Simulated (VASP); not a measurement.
Computed with LDA (Ceperley-Alder, Perdew-Zunger), VASP's LDA PAW potentials (set 64) (plane waves; VASP).

VASP ran on this input.

File KPOINTS:
```
Automatic
0
gamma
 6 6 4
```

POSCAR:
```
ZnS
1.0
  3.8236401655   0.0000000000   0.0000000000
  0.0000000000   3.8236401655   0.0000000000
  0.0000000000   0.0000000000   5.2091900991
Zn S
2 2
Cart
  0.0000000000   0.0000000000   0.0000000000
  1.9118200828   1.9118200828   2.6045950495
  1.9118200828   0.0000000000   1.3022975248
  0.0000000000   1.9118200828   3.9068925743
```

### INCAR
```
SYSTEM = ZnS
PREC = Accurate
ENCUT = 500
EDIFF = 1E-6
NELM = 100
ALGO = Normal
LREAL = .FALSE.
LASPH = .TRUE.
ISMEAR = 0
SIGMA = 0.05
LMAXMIX = 4
LWAVE = .FALSE.
LCHARG = .FALSE.
IBRION = 2
ISIF = 3
NSW = 30
EDIFFG = -0.01
LATTICE_CONSTRAINTS = .FALSE. .FALSE. .TRUE.
```

POTCAR, in this order: Zn S (LDA.64 set). Program: vasp_std.

The resulting files:

OSZICAR:
```
       N       E                     dE             d eps       ncg     rms          rms(c)
DAV:   1     0.229957905260E+03    0.22996E+03   -0.17458E+04  1320   0.194E+03
DAV:   2     0.474111147214E+01   -0.22522E+03   -0.21926E+03  1380   0.374E+02
DAV:   3    -0.167208267135E+02   -0.21462E+02   -0.21341E+02  1560   0.118E+02
DAV:   4    -0.172521859822E+02   -0.53136E+00   -0.53038E+00  1554   0.187E+01
DAV:   5    -0.172617035222E+02   -0.95175E-02   -0.95161E-02  1566   0.253E+00    0.107E+01
DAV:   6    -0.164122046191E+02    0.84950E+00   -0.21071E+00  1974   0.450E+01    0.804E+00
DAV:   7    -0.164195860078E+02   -0.73814E-02   -0.17946E+00  1386   0.823E+00    0.338E+00
DAV:   8    -0.163957719039E+02    0.23814E-01   -0.91646E-02  1802   0.344E+00    0.111E+00
DAV:   9    -0.163946351735E+02    0.11367E-02   -0.18070E-02  1758   0.212E+00    0.277E-01
DAV:  10    -0.163946955752E+02   -0.60402E-04   -0.73914E-04  1622   0.300E-01    0.180E-01
DAV:  11    -0.163947143546E+02   -0.18779E-04   -0.87129E-05  1630   0.129E-01    0.785E-02
DAV:  12    -0.163947097355E+02    0.46191E-05   -0.20354E-05  1512   0.870E-02    0.151E-02
DAV:  13    -0.163947099462E+02   -0.21066E-06   -0.15465E-06   888   0.108E-02
   1 F= -.16394710E+02 E0= -.16394710E+02  d E =-.163947E+02
       N       E                     dE             d eps       ncg     rms          rms(c)
DAV:   1    -0.164055878544E+02   -0.10878E-01   -0.18323E-01  1512   0.674E+00    0.763E-01
DAV:   2    -0.163976523439E+02    0.79355E-02   -0.40279E-02  1506   0.466E+00    0.326E-01
DAV:   3    -0.163963333333E+02    0.13190E-02   -0.20098E-03  1568   0.499E-01    0.159E-01
DAV:   4    -0.163959036606E+02    0.42967E-03   -0.31960E-04  1648   0.218E-01    0.604E-02
DAV:   5    -0.163958806148E+02    0.23046E-04   -0.11690E-04  1840   0.195E-01    0.100E-02
DAV:   6    -0.163958838103E+02   -0.31955E-05   -0.53596E-05  1490   0.106E-01    0.802E-03
DAV:   7    -0.163958841344E+02   -0.32411E-06   -0.11248E-05  1704   0.399E-02    0.868E-03
DAV:   8    -0.163958834991E+02    0.63529E-06   -0.23732E-06   684   0.258E-02
   2 F= -.16395883E+02 E0= -.16395883E+02  d E =-.117355E-02
       N       E                     dE             d eps       ncg     rms          rms(c)
DAV:   1    -0.164007014476E+02   -0.48173E-02   -0.87106E-02  1512   0.466E+00    0.526E-01
DAV:   2    -0.163969398760E+02    0.37616E-02   -0.19038E-02  1506   0.319E+00    0.225E-01
DAV:   3    -0.163963122224E+02    0.62765E-03   -0.94930E-04  1550   0.340E-01    0.110E-01
DAV:   4    -0.163961081554E+02    0.20407E-03   -0.15043E-04  1640   0.150E-01    0.413E-02
DAV:   5    -0.163960974312E+02    0.10724E-04   -0.55347E-05  1834   0.133E-01    0.678E-03
DAV:   6    -0.163960989651E+02   -0.15339E-05   -0.25217E-05  1424   0.725E-02    0.555E-03
DAV:   7    -0.163960991057E+02   -0.14057E-06   -0.51923E-06  1274   0.285E-02
   3 F= -.16396099E+02 E0= -.16396099E+02  d E =-.138916E-02
       N       E                     dE             d eps       ncg     rms          rms(c)
DAV:   1    -0.163965076187E+02   -0.40865E-03   -0.78724E-03  1512   0.140E+00    0.159E-01
DAV:   2    -0.163961615632E+02    0.34606E-03   -0.17431E-03  1494   0.948E-01    0.680E-02
DAV:   3    -0.163961039425E+02    0.57621E-04   -0.86923E-05  1538   0.991E-02    0.333E-02
DAV:   4    -0.163960852134E+02    0.18729E-04   -0.12952E-05  1610   0.453E-02    0.122E-02
DAV:   5    -0.163960842362E+02    0.97723E-06   -0.47591E-06  1266   0.373E-02
   4 F= -.16396084E+02 E0= -.16396084E+02  d E =-.137429E-02
       N       E                     dE             d eps       ncg     rms          rms(c)
DAV:   1    -0.163962046797E+02   -0.11947E-03   -0.20225E-03  1512   0.705E-01    0.805E-02
DAV:   2    -0.163961172698E+02    0.87410E-04   -0.45061E-04  1506   0.484E-01    0.349E-02
DAV:   3    -0.163961023643E+02    0.14906E-04   -0.21607E-05  1532   0.508E-02    0.169E-02
DAV:   4    -0.163960974064E+02    0.49579E-05   -0.31366E-06  1048   0.230E-02    0.491E-03
DAV:   5    -0.163960971848E+02    0.22151E-06   -0.12271E-06   690   0.186E-02
   5 F= -.16396097E+02 E0= -.16396097E+02  d E =-.138724E-02
```

**OUTCAR**
```
------------------------ aborting loop because EDIFF is reached ----------------------------------------
  FORCE on cell =-STRESS in cart. coord.  units (eV):
  Direction    XX          YY          ZZ          XY          YZ          ZX
  --------------------------------------------------------------------------------------
  Total       -0.8772960     -0.8772960      0.0003404      0.0000000      0.0000000      0.0000000
  in kB      -18.5901906    -18.5901906      0.0072138      0.0000000      0.0000000      0.0000000
  external PRESSURE =     -12.3910558 kB  Pullay stress =       0.0000000 kB
  volume of cell :       75.61
      direct lattice vectors                 reciprocal lattice vectors
     3.823640166  0.000000000  0.000000000     0.261530886  0.000000000  0.000000000
     0.000000000  3.823640166  0.000000000     0.000000000  0.261530886  0.000000000
     0.000000000  0.000000000  5.171528014     0.000000000  0.000000000  0.193366447
  FREE ENERGIE OF THE ION-ELECTRON SYSTEM (eV)
  ---------------------------------------------------
  free  energy   TOTEN  =       -16.3960971848 eV

  energy  without entropy=      -16.3960971848  energy(sigma->0) =      -16.39609718

 reached required accuracy - stopping structural energy minimisation
```
(Selected blocks of OUTCAR.)

CONTCAR:
```
ZnS
   1.00000000000000
     3.8236401655000001    0.0000000000000000    0.0000000000000000
     0.0000000000000000    3.8236401655000001    0.0000000000000000
     0.0000000000000000    0.0000000000000000    5.1715280140450481
  Zn              S
     2     2
Direct
     0.0000000000000000    0.0000000000000000    0.0000000000000000
     0.5000000000000000    0.5000000000000000    0.5000000000000000
     0.5000000000000000    0.0000000000000000    0.2500000000000000
     0.0000000000000000    0.5000000000000000    0.7500000000000000
```

The compound is ZnS in the zinc blende structure. This cell is a film held at an in-plane strain of +2 % and +2 %. Symmetry was kept, so distortions that lower it aren't found.
